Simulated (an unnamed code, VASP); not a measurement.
# One calculation of RbSb2P2, two programs

INCAR

```
SYSTEM = RbSb2P2
PREC = Accurate
ENCUT = 520
EDIFF = 1E-7
ISMEAR = 0
SIGMA = 0.1
LREAL = .False.
LASPH = .True.
NELM = 100
ALGO = Fast
ISIF = 2
LWAVE = .False.
LCHARG = .False.
GGA = PE
NBANDS = 22
```

The input KPOINTS:

```
Automatic mesh
0
Gamma
  4 4 4
  0 0 0
```

POSCAR

```
RbSb2P2
1.0
    4.2805720000      0.0000000000      0.0000000000
    0.0000000000      4.2805720000      0.0000000000
    0.0000000000      0.0000000000      4.5619368800
Rb Sb P
1 2 2
Direct
    0.0000000000      0.0000000000      0.5000000000
    0.5000000000      0.0000000000      0.0000000000
    0.0000000000      0.5000000000      0.0000000000
    0.5000000000      0.5000000000      0.2588743500
    0.5000000000      0.5000000000      0.7411256500
```

Input for the unnamed code:

```yaml
crystal:
  lattice:
    - [4.280572, 0.0, 0.0]
    - [0.0, 4.280572, 0.0]
    - [0.0, 0.0, 4.56193688]
  atoms:
    - { symbol: Rb, position: [0.0, 0.0, 0.5] }
    - { symbol: Sb, position: [0.5, 0.0, 0.0] }
    - { symbol: Sb, position: [0.0, 0.5, 0.0] }
    - { symbol: P, position: [0.5, 0.5, 0.25887435] }
    - { symbol: P, position: [0.5, 0.5, 0.74112565] }
basis:
  ecutwfc: 420
kpoints:
  mp_grid: { grid: [4, 4, 4] }
hamiltonian:
  xc: pbe
scf:
  occupations: { method: gaussian, width: 0.1 }
  lower_state_search: "off"
output:
  forces: true
  stress: true
  eigenvalues: true
```

Alike in both runs: task single point; functional PBE; k mesh 4 × 4 × 4; occupations gaussian, width 0.1 eV; no spin polarisation.

|  | VASP | unnamed code |
| --- | --- | --- |
| version | VASP 6.6.1 | unnamed code |
| potentials or method | VASP PAW PBE potentials, release 64 (Rb_sv, Sb, P) | scalar-relativistic, plane waves, PAW |
| plane-wave cutoff (eV) | 520 | 420 |
| valence electrons in the cell | 29 | 49 |

VASP gave:

| Item | Value |
| --- | --- |
| gap on the k mesh at the Fermi level (eV) | none |
| rms of the force components (eV/Å) | 1.235 |

**Question.** Which values does the unnamed code return?

**Answer.** gap on the k mesh at the Fermi level (eV): none; rms of the force components (eV/Å): 1.224.

Atom by atom the forces differ by 0.011 eV/Å (rms over components). A gap of «none» marks a metal or a gap that the smearing closes. The two sets of potentials don't hold the same shells in valence.

Caveats: the k mesh is coarse (spacing up to 0.37 Å⁻¹), so the values aren't converged; forces of over 1 eV/Å show positions far from the minimum, so gaps and moduli don't describe the material at rest. The runs have no spin-orbit coupling, so splittings on Sb are missing.

Time and hardware:

|  | unnamed code | VASP |
| --- | --- | --- |
| wall time | 2.9 s | not given |
| run on | 1 thread | 1 core |
| processor | Arm Neoverse V2 | Intel Xeon Platinum 8488C (Sapphire Rapids) |
| launch command | `dft run input.yaml --threads 1 --pin off --max-ram 2048MiB --backend cpu --events-out ev --progress --plain --runs-dir out` | `mpirun -np 1 vasp_std > vasp.out` |

Each time is that of a single run on a host shared with other jobs, which can slow it. A time includes anything else that the run computed. The unnamed code was a development build. These times show the scale of the cost.
